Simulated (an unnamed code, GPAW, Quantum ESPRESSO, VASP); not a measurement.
**Hf₂Hg (I4/mmm, 3 atoms in the cell) computed with different codes at matched settings**

Self-consistent single point.

```
Hf2Hg
1.0
   -1.65105     1.65105     5.75282
    1.65105    -1.65105     5.75282
    1.65105     1.65105    -5.75282
Hf Hg
2 1
Direct
  0.66573   0.66573   0.00000
  0.33427   0.33427   0.00000
  0.00000   0.00000   0.00000
```

Shared settings, as the unnamed code writes them: kpoints.mp_grid.grid = 8 8 8; scf.occupations.method = gaussian; scf.occupations.width = 0.05 eV. Potentials and cutoffs stand in the table.

```
code                                                                      model  pressure (GPa)  largest force (eV/Å)   cutoff
----------------  -------------------------------------------------------------  --------------  --------------------  -------
GPAW              LDA (Perdew-Wang 92), GPAW PAW datasets LDA (gpaw-data 1.0.1)           -3.06                 0.016   600 eV
Quantum ESPRESSO            LDA (PZ), GBRV 1.5 ultrasoft (LDA) pseudopotentials           -3.79                 0.074    40 Ry
unnamed                             LDA (PW92), default PAW files made with PBE           -3.49                 0.051  default
VASP                               LDA (PZ), VASP's LDA PAW potentials (set 64)           -3.64                 0.030   300 eV
```

On the unnamed code's run: spin-orbit coupling is off.

The spread over the programs that give each value: pressure within 0.73 GPa; largest force within 0.058 eV/Å.

The unnamed code's pressure is given at a fixed set of plane waves, as the other plane-wave codes print theirs; with its correction for the finite basis it is -3.45 GPa. The same LDA comes in different parametrisations, which differ slightly.

On the base mesh (10 10 10) the same programs gave: Quantum ESPRESSO pressure -3.67 GPa; GPAW pressure -2.98 GPa; the unnamed code pressure -3.38 GPa; VASP pressure -3.53 GPa. The forces in the table aren't converged with the k-mesh: on the base mesh the largest force is 0.013 eV/Å in Quantum ESPRESSO, 0.047 eV/Å in GPAW and 0.009 eV/Å in the unnamed code.

VASP's run is marked for a possible Pulay error in its stress at this cutoff; no cutoff test was made.

The starting cell comes from a database of computed structures (which also holds hypothetical and non-ambient phases and stackings), without a prior relaxation at this level. Its lattice was rescaled by a random factor within 2.5 % of one.

Left out of this page: Elk and SIESTA (not drawn, or without a comparable value).

Keys are those of the unnamed code.
